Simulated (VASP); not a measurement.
Computed with PBE GGA, VASP's PBE PAW potentials (set 64) (plane waves; VASP).

Input for VASP

INCAR:
```
ALGO=Normal
DIPOL=0.5 0.5 0.5
EDIFF=1E-5
EDIFFG=-0.03
ENCUT=450
GGA=PE
IBRION=2
IDIPOL=3
ISIF=2
ISMEAR=0
LASPH=.TRUE.
LCHARG=.FALSE.
LDIPOL=.TRUE.
LREAL=Auto
LWAVE=.TRUE.
NELM=100
NELMIN=4
NSW=50
PREC=Normal
SIGMA=0.05
SYSTEM=LiH(110) slab
```

POSCAR:
```
LiH(110) slab
1
    2.8272744949     0.0000000000     0.0000000000
    0.0000000000     3.9983694740    -0.0000000000
   -0.0000000000    -0.0000000000    28.8362582864
Li H
10 10
Direct
  0.0000000000   0.0000000000   0.2793970000
  0.5000000000   0.5000000000   0.3284200000
  0.0000000000   0.0000000000   0.3774430000
  0.5000000000   0.5000000000   0.4264660000
  0.0000000000   0.0000000000   0.4754890000
  0.5000000000   0.5000000000   0.5245110000
  0.0000000000   0.0000000000   0.5735340000
  0.5000000000   0.5000000000   0.6225570000
  0.0000000000   0.0000000000   0.6715800000
  0.5000000000   0.5000000000   0.7206030000
  0.5000000000   0.0000000000   0.3284200000
  0.0000000000   0.5000000000   0.2793970000
  0.5000000000   0.0000000000   0.4264660000
  0.0000000000   0.5000000000   0.3774430000
  0.5000000000   0.0000000000   0.5245110000
  0.0000000000   0.5000000000   0.4754890000
  0.5000000000   0.0000000000   0.6225570000
  0.0000000000   0.5000000000   0.5735340000
  0.5000000000   0.0000000000   0.7206030000
  0.0000000000   0.5000000000   0.6715800000
```

KPOINTS:
```
K-points
0
G
7 5 1
```

POTCAR, in this order: Li_sv H (PBE.64 set). Program: vasp_std.

Output

File OSZICAR:
```
       N       E                     dE             d eps       ncg     rms          rms(c)
DAV:   1     0.221418529642E+03    0.22142E+03   -0.17277E+04   824   0.112E+03
DAV:   2    -0.123734590720E+02   -0.23379E+03   -0.22467E+03   818   0.312E+02
DAV:   3    -0.499386986029E+02   -0.37565E+02   -0.37282E+02  1354   0.889E+01
DAV:   4    -0.616082066644E+02   -0.11670E+02   -0.11578E+02  1480   0.552E+01
DAV:   5    -0.642110321453E+02   -0.26028E+01   -0.26019E+01  1344   0.234E+01    0.967E+00
DAV:   6    -0.615994882389E+02    0.26115E+01   -0.40569E+00  1079   0.110E+01    0.486E+00
DAV:   7    -0.602544143813E+02    0.13451E+01   -0.27852E+00  1083   0.665E+00    0.919E-01
DAV:   8    -0.602128162811E+02    0.41598E-01   -0.80229E-01  1232   0.307E+00    0.693E-01
DAV:   9    -0.601812097592E+02    0.31607E-01   -0.70102E-02  1019   0.994E-01    0.394E-01
DAV:  10    -0.601612385897E+02    0.19971E-01   -0.32075E-02  1098   0.564E-01    0.191E-01
DAV:  11    -0.601595842218E+02    0.16544E-02   -0.64271E-03  1110   0.325E-01    0.950E-02
DAV:  12    -0.601604339592E+02   -0.84974E-03   -0.24505E-03  1004   0.166E-01    0.812E-02
DAV:  13    -0.601625029431E+02   -0.20690E-02   -0.12232E-03   912   0.120E-01    0.243E-02
DAV:  14    -0.601629713971E+02   -0.46845E-03   -0.22490E-04   955   0.555E-02    0.169E-02
DAV:  15    -0.601635395112E+02   -0.56811E-03   -0.16923E-04   736   0.415E-02    0.920E-03
DAV:  16    -0.601636871903E+02   -0.14768E-03   -0.16235E-05   744   0.156E-02    0.932E-03
DAV:  17    -0.601640845956E+02   -0.39741E-03   -0.69734E-05   766   0.217E-02    0.503E-03
DAV:  18    -0.601641431073E+02   -0.58512E-04   -0.29295E-06   794   0.683E-03    0.392E-03
DAV:  19    -0.601642636970E+02   -0.12059E-03   -0.90663E-06   692   0.832E-03    0.130E-03
DAV:  20    -0.601642729578E+02   -0.92607E-05   -0.48167E-07   779   0.352E-03
   1 F= -.60164273E+02 E0= -.60164273E+02  d E =-.601643E+02
       N       E                     dE             d eps       ncg     rms          rms(c)
DAV:   1    -0.601842045130E+02   -0.19941E-01   -0.54140E+00   758   0.128E+01    0.210E-01
DAV:   2    -0.601921586607E+02   -0.79541E-02   -0.86495E-02   887   0.140E+00    0.830E-02
DAV:   3    -0.601929810200E+02   -0.82236E-03   -0.77768E-03  1289   0.347E-01    0.435E-02
DAV:   4    -0.601930483562E+02   -0.67336E-04   -0.26099E-04  1104   0.838E-02    0.167E-02
DAV:   5    -0.601930693348E+02   -0.20979E-04   -0.68231E-05  1065   0.353E-02    0.483E-03
DAV:   6    -0.601930818609E+02   -0.12526E-04   -0.19593E-05   832   0.174E-02    0.357E-03
DAV:   7    -0.601930995573E+02   -0.17696E-04   -0.39796E-06   697   0.861E-03    0.143E-03
DAV:   8    -0.601931047359E+02   -0.51786E-05   -0.84534E-07   740   0.449E-03
   2 F= -.60193105E+02 E0= -.60193105E+02  d E =-.288318E-01
       N       E                     dE             d eps       ncg     rms          rms(c)
DAV:   1    -0.601193193221E+02    0.73780E-01   -0.47552E+01   744   0.381E+01    0.743E-01
DAV:   2    -0.602399710909E+02   -0.12065E+00   -0.12862E+00   992   0.469E+00    0.260E-01
DAV:   3    -0.602493005316E+02   -0.93294E-02   -0.89689E-02  1265   0.122E+00    0.208E-01
DAV:   4    -0.602490091276E+02    0.29140E-03   -0.36041E-03  1160   0.282E-01    0.121E-01
DAV:   5    -0.602489663094E+02    0.42818E-04   -0.10507E-03  1156   0.171E-01    0.163E-02
DAV:   6    -0.602491125125E+02   -0.14620E-03   -0.68973E-04  1162   0.101E-01    0.213E-02
DAV:   7    -0.602491403038E+02   -0.27791E-04   -0.22781E-05   828   0.199E-02    0.160E-02
DAV:   8    -0.602492681249E+02   -0.12782E-03   -0.39409E-05   744   0.229E-02    0.563E-03
DAV:   9    -0.602492926707E+02   -0.24546E-04   -0.49257E-06   794   0.103E-02    0.649E-03
DAV:  10    -0.602493436426E+02   -0.50972E-04   -0.10626E-05   684   0.119E-02    0.393E-03
DAV:  11    -0.602493547726E+02   -0.11130E-04   -0.21040E-06   728   0.519E-03    0.381E-03
DAV:  12    -0.602493596978E+02   -0.49253E-05   -0.10848E-06   680   0.603E-03
   3 F= -.60249360E+02 E0= -.60249360E+02  d E =-.850867E-01
       N       E                     dE             d eps       ncg     rms          rms(c)
DAV:   1    -0.592841252180E+02    0.96523E+00   -0.17707E+02   744   0.751E+01    0.201E+00
DAV:   2    -0.601067707103E+02   -0.82265E+00   -0.88280E+00  1031   0.110E+01    0.652E-01
DAV:   3    -0.602040416772E+02   -0.97271E-01   -0.94053E-01  1201   0.336E+00    0.597E-01
DAV:   4    -0.602067061685E+02   -0.26645E-02   -0.57837E-02  1179   0.836E-01    0.545E-01
DAV:   5    -0.602002661910E+02    0.64400E-02   -0.10610E-02  1113   0.536E-01    0.112E-01
DAV:   6    -0.602014094468E+02   -0.11433E-02   -0.56562E-03  1176   0.378E-01    0.182E-01
DAV:   7    -0.602010664986E+02    0.34295E-03   -0.16228E-03  1054   0.227E-01    0.613E-02
DAV:   8    -0.602013092982E+02   -0.24280E-03   -0.49357E-04  1166   0.101E-01    0.377E-02
DAV:   9    -0.602015347129E+02   -0.22541E-03   -0.18302E-04  1165   0.584E-02    0.738E-02
DAV:  10    -0.602015339915E+02    0.72138E-06   -0.17719E-04  1053   0.661E-02    0.709E-03
DAV:  11    -0.602016422883E+02   -0.10830E-03   -0.11058E-04  1047   0.503E-02    0.372E-02
DAV:  12    -0.602016389999E+02    0.32884E-05   -0.38411E-05   992   0.326E-02
   4 F= -.60201639E+02 E0= -.60201639E+02  d E =-.373660E-01
       N       E                     dE             d eps       ncg     rms          rms(c)
DAV:   1    -0.599421767917E+02    0.25947E+00   -0.10004E+02   744   0.558E+01    0.144E+00
DAV:   2    -0.602345854495E+02   -0.29241E+00   -0.31732E+00   990   0.672E+00    0.366E-01
DAV:   3    -0.602588344386E+02   -0.24249E-01   -0.22666E-01  1242   0.185E+00    0.286E-01
DAV:   4    -0.602592987767E+02   -0.46434E-03   -0.10443E-02  1089   0.393E-01    0.211E-01
DAV:   5    -0.602581234199E+02    0.11754E-02   -0.24607E-03  1073   0.262E-01    0.409E-02
DAV:   6    -0.602582576193E+02   -0.13420E-03   -0.89661E-04  1096   0.127E-01    0.452E-02
DAV:   7    -0.602582742498E+02   -0.16630E-04   -0.95845E-05  1129   0.453E-02    0.131E-02
DAV:   8    -0.602583043063E+02   -0.30057E-04   -0.55304E-05  1021   0.296E-02    0.286E-02
DAV:   9    -0.602583348353E+02   -0.30529E-04   -0.13395E-05   790   0.200E-02    0.139E-02
DAV:  10    -0.602583746713E+02   -0.39836E-04   -0.25797E-05   962   0.214E-02    0.115E-02
DAV:  11    -0.602583964580E+02   -0.21787E-04   -0.48985E-06   683   0.114E-02    0.450E-03
DAV:  12    -0.602584040210E+02   -0.75630E-05   -0.27682E-06   675   0.810E-03
   5 F= -.60258404E+02 E0= -.60258404E+02  d E =-.941311E-01
       N       E                     dE             d eps       ncg     rms          rms(c)
DAV:   1    -0.602611792971E+02   -0.27828E-02   -0.18277E+00   744   0.770E+00    0.888E-02
DAV:   2    -0.602634038921E+02   -0.22246E-02   -0.24186E-02   857   0.815E-01    0.543E-02
DAV:   3    -0.602634572076E+02   -0.53316E-04   -0.13465E-03  1191   0.160E-01    0.233E-02
DAV:   4    -0.602634426836E+02    0.14524E-04   -0.76435E-05   935   0.362E-02    0.590E-03
DAV:   5    -0.602634399563E+02    0.27273E-05   -0.15169E-05   843   0.167E-02
   6 F= -.60263440E+02 E0= -.60263440E+02  d E =-.503594E-02
       N       E                     dE             d eps       ncg     rms          rms(c)
DAV:   1    -0.602617210862E+02    0.17216E-02   -0.33108E+00   744   0.104E+01    0.119E-01
DAV:   2    -0.602657884174E+02   -0.40673E-02   -0.44418E-02   864   0.110E+00    0.736E-02
DAV:   3    -0.602658972227E+02   -0.10881E-03   -0.25528E-03  1320   0.218E-01    0.335E-02
DAV:   4    -0.602658658902E+02    0.31333E-04   -0.12639E-04   985   0.476E-02    0.837E-03
DAV:   5    -0.602658634980E+02    0.23922E-05   -0.29813E-05   921   0.222E-02
   7 F= -.60265863E+02 E0= -.60265863E+02  d E =-.745948E-02
```

**OUTCAR**
```
------------------------ aborting loop because EDIFF is reached ----------------------------------------
  FORCE on cell =-STRESS in cart. coord.  units (eV):
  Direction    XX          YY          ZZ          XY          YZ          ZX
  --------------------------------------------------------------------------------------
  Total        0.7009391     -3.6420555     -1.4765964      0.0000000      0.0000000      0.0000000
  in kB        3.4450937    -17.9005895     -7.2574253      0.0000000      0.0000000      0.0000000
  external PRESSURE =      -7.2376404 kB  Pullay stress =       0.0000000 kB
  volume of cell :      325.98
      direct lattice vectors                 reciprocal lattice vectors
     2.827274495  0.000000000  0.000000000     0.353697528  0.000000000  0.000000000
     0.000000000  3.998369474  0.000000000     0.000000000  0.250101949  0.000000000
     0.000000000  0.000000000 28.836258286     0.000000000  0.000000000  0.034678563
 POSITION                                       TOTAL-FORCE (eV/Angst)
 -----------------------------------------------------------------------------------
      0.00000      0.00000      8.17999         0.000000      0.000000      0.023114
      1.41364      1.99918      9.36222         0.000000      0.000000      0.019750
      0.00000      0.00000     10.90343         0.000000      0.000000      0.012351
      1.41364      1.99918     12.28654         0.000000      0.000000     -0.029154
      0.00000      0.00000     13.71736         0.000000      0.000000      0.010671
      1.41364      1.99918     15.11890         0.000000      0.000000     -0.010671
      0.00000      0.00000     16.54972         0.000000      0.000000      0.029154
      1.41364      1.99918     17.93282         0.000000      0.000000     -0.012351
      0.00000      0.00000     19.47404         0.000000      0.000000     -0.019750
      1.41364      1.99918     20.65627         0.000000      0.000000     -0.023114
      1.41364      0.00000      9.42300         0.000000      0.000000     -0.018482
      0.00000      1.99918      8.07169         0.000000      0.000000     -0.002336
      1.41364      0.00000     12.29039         0.000000      0.000000     -0.002937
      0.00000      1.99918     10.88893         0.000000      0.000000     -0.023052
      1.41364      0.00000     15.12175         0.000000      0.000000      0.001501
      0.00000      1.99918     13.71450         0.000000      0.000000     -0.001501
      1.41364      0.00000     17.94733         0.000000      0.000000      0.023052
      0.00000      1.99918     16.54587         0.000000      0.000000      0.002937
      1.41364      0.00000     20.76457         0.000000      0.000000      0.002336
      0.00000      1.99918     19.41326         0.000000      0.000000      0.018482
 -----------------------------------------------------------------------------------
    total drift:                                0.000000      0.000000     -0.000000
  FREE ENERGIE OF THE ION-ELECTRON SYSTEM (eV)
  ---------------------------------------------------
  free  energy   TOTEN  =       -60.2658634980 eV

  energy  without entropy=      -60.2658634980  energy(sigma->0) =      -60.26586350

 reached required accuracy - stopping structural energy minimisation
```
(Selected blocks of OUTCAR.)

CONTCAR:
```
LiH(110) slab
   1.00000000000000
     2.8272744949000002    0.0000000000000000    0.0000000000000000
     0.0000000000000000    3.9983694740000000    0.0000000000000000
     0.0000000000000000    0.0000000000000000   28.8362582863999997
  Li              H
    10    10
Direct
     0.0000000000000000    0.0000000000000000    0.2836702234104488
     0.5000000000000000    0.5000000000000000    0.3246683703207560
     0.0000000000000000    0.0000000000000000    0.3781154457692369
     0.5000000000000000    0.5000000000000000    0.4260793941004750
     0.0000000000000000    0.0000000000000000    0.4756983480028009
     0.5000000000000000    0.5000000000000000    0.5243016519971991
     0.0000000000000000    0.0000000000000000    0.5739206058995250
     0.5000000000000000    0.5000000000000000    0.6218845542307631
     0.0000000000000000    0.0000000000000000    0.6753316296792441
     0.5000000000000000    0.5000000000000000    0.7163297765895510
     0.5000000000000000    0.0000000000000000    0.3267759335040351
     0.0000000000000000    0.5000000000000000    0.2799146254605597
     0.5000000000000000    0.0000000000000000    0.4262129551523656
     0.0000000000000000    0.5000000000000000    0.3776125329893594
     0.5000000000000000    0.0000000000000000    0.5244007252050782
     0.0000000000000000    0.5000000000000000    0.4755992747949218
     0.5000000000000000    0.0000000000000000    0.6223874670106407
     0.0000000000000000    0.5000000000000000    0.5737870448476344
     0.5000000000000000    0.0000000000000000    0.7200853745394404
     0.0000000000000000    0.5000000000000000    0.6732240664959649
```

At this cut-off the stress carries a Pulay error, which pulls relaxed volumes low.

The cell is a thin slab with vacuum, built from LiH (rock salt): (110) face.
